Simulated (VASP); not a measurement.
LaP in VASP 6.6.1, single-point calculation

INCAR

```
PREC = Accurate
LCHARG = .FALSE.
LREAL = .FALSE.
NELM = 96
ISIF = 2
IBRION = -1
ENCUT = 520
GGA = PE
IMIX = 1
ISMEAR = -1
AMIX = 1.5
SIGMA = 0.02
NSW = 0
LWAVE = .FALSE.
EDIFF = 1E-7
NBANDS = 15
LASPH = .TRUE.
BMIX = 0.0001
```

KPOINTS

```
KPOINTS created by Atomic Simulation Environment
0
Gamma
8 8 8
0 0 0
```

POSCAR

```
La P
 1.0000000000000000
     0.0000000000000000    3.0678185434000000    3.0256864926999998
     3.0678185434000000    0.0000000000000000    3.0256864926999998
     3.0678185434000000    3.0678185434000000    0.0000000000000000
 La  P
   1   1
Cartesian
  0.0000000000000000  0.0000000000000000  0.0000000000000000
  3.0678185433999996  3.0678185433999996  3.0256864926999998
```

The recommended PBE PAW datasets give the neutral cell 16 valence electrons.

Command

```
mpirun -np 1 vasp_std
```

OSZICAR

```
N       E                     dE             d eps       ncg     rms          rms(c)
DAV:   1     0.132667590860E+03    0.13267E+03   -0.58054E+03  1778   0.136E+03
DAV:   2    -0.303781377386E+00   -0.13297E+03   -0.12104E+03  2269   0.199E+02
DAV:   3    -0.132367155302E+02   -0.12933E+02   -0.12575E+02  2653   0.101E+02
DAV:   4    -0.137583605692E+02   -0.52165E+00   -0.51938E+00  3101   0.156E+01
DAV:   5    -0.137749529018E+02   -0.16592E-01   -0.16588E-01  2451   0.247E+00    0.407E+00
DAV:   6    -0.175719225786E+02   -0.37970E+01   -0.40595E+01  2897   0.265E+01    0.101E+01
DAV:   7    -0.651919199106E+02   -0.47620E+02   -0.56383E+02  3393   0.248E+02    0.243E+01
DAV:   8    -0.453081036746E+03   -0.38789E+03   -0.45568E+03  2310   0.423E+02    0.107E+02
DAV:   9    -0.237026796368E+04   -0.19172E+04   -0.26221E+04  1877   0.127E+03    0.187E+02
DAV:  10    -0.371972187381E+04   -0.13495E+04   -0.33995E+04  2788   0.853E+02    0.324E+02
...
DAV:  88    -0.779672129181E+04    0.15425E+04   -0.56994E+04  3076   0.414E+02    0.528E+02
DAV:  89    -0.924665893040E+04   -0.14499E+04   -0.83659E+04  2668   0.111E+03    0.524E+02
DAV:  90    -0.780624942328E+04    0.14404E+04   -0.56928E+04  3068   0.417E+02    0.524E+02
DAV:  91    -0.940470170470E+04   -0.15985E+04   -0.85723E+04  2676   0.116E+03    0.526E+02
DAV:  92    -0.782527606254E+04    0.15794E+04   -0.57272E+04  3068   0.412E+02    0.527E+02
DAV:  93    -0.925603430167E+04   -0.14308E+04   -0.83714E+04  2668   0.114E+03    0.526E+02
DAV:  94    -0.776339940026E+04    0.14926E+04   -0.56767E+04  3068   0.420E+02    0.526E+02
DAV:  95    -0.928563347777E+04   -0.15222E+04   -0.84308E+04  2644   0.116E+03    0.524E+02
DAV:  96    -0.776951516438E+04    0.15161E+04   -0.56934E+04  3068   0.415E+02
   1 F= -.77695152E+04 E0= -.77695146E+04  d E =-.110969E-02
```

Standard output (part)

```
POSCAR found type information on POSCAR LaP
 POSCAR found :  2 types and       2 ions
 LDA part: xc-table for (Slater+PW92), standard interpolation
 POSCAR, INCAR and KPOINTS ok, starting setup
 WAVECAR not read
 entering main loop
|     The electronic self-consistency was not achieved in the given           |
|     number of steps (NELM). The forces and other quantities evaluated       |
|     might not be reliable so examine the results carefully. If you find     |
|     spurious results, we suggest increasing NELM, if you were close to      |
|     convergence or switching to a different ALGO or adjusting the           |
|     density mixing parameters otherwise.                                    |
```

It didn't converge.

The fault: mixing far too strong.

The run took about 4.2 min on one core of a shared host (Intel Xeon Platinum 8488C) and held 0.21 GiB at most.
